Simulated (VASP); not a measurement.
A convergence study with VASP on Y (hcp): one setting is varied, all else stays as given below, so the limit is that of these other settings. The cell's lengths are 1 % over those of the tabulated start and one atom is moved, so it is off equilibrium.

```xyz
2
Lattice="1.8433 -3.1926 0.0000 1.8433 3.1926 0.0000 0.0000 0.0000 5.7873" Properties=species:S:1:pos:R:3 pbc="T T T"
Y      1.8433     1.0642     1.4468
Y      1.9038    -1.0642     4.3405
```

These are PBE GGA, VASP's PBE PAW potentials (set 64) (plane waves; VASP 6.6.1) values and carry that method's errors. The tightest run used: 1000 eV cut-off, 13×13×7 Γ-centred mesh, first-order Methfessel-Paxton smearing of 0.10 eV, potentials Y_sv.

The reference is ENCUT = 1000, which took about 10 core-minutes. Times come from single runs on busy shared machines, so they are rough: good to a factor of about 2.

Question: Of the settings ENCUT = 150; ENCUT = 200; ENCUT = 250; ENCUT = 300; ENCUT = 350; ENCUT = 400; ENCUT = 450; ENCUT = 500; ENCUT = 550; ENCUT = 600; ENCUT = 650; ENCUT = 700; ENCUT = 750; ENCUT = 800; ENCUT = 850; ENCUT = 1000, which is the lowest that keeps the difference from the reference in the stress, largest component (GPa) within 0.2 from there on, and what does it cost?

Answer: ENCUT = 300; its cost over the reference is about 1/6.
```
setting       difference in the stress, largest component (GPa)  cost over the reference
------------  -------------------------------------------------  -----------------------
ENCUT = 150                                               10.05               about 1/20
ENCUT = 200                                                0.56                about 1/9
ENCUT = 250                                                0.38                about 1/8
ENCUT = 300                                                0.17                about 1/6
ENCUT = 350                                                0.03                about 1/5
ENCUT = 400                                                0.02                about 1/5
ENCUT = 450                                                0.02                about 1/3
ENCUT = 500                                                0.00                about 1/3
ENCUT = 550                                                0.00                about 1/3
ENCUT = 600                                                0.01                about 1/2
ENCUT = 650                                                0.00                about 1/2
ENCUT = 700                                                0.00                about 1/2
ENCUT = 750                                                0.00     within a factor of 2
ENCUT = 800                                                0.00     within a factor of 2
ENCUT = 850                                                0.00     within a factor of 2
ENCUT = 1000                                               0.00                reference
```

Left out are rungs that failed or repeat a setting and relaxations that didn't move; long series are thinned to 24 rows.

The compound is Y in the hcp structure. The cell was not relaxed at this level, it is distorted from the ideal structure.
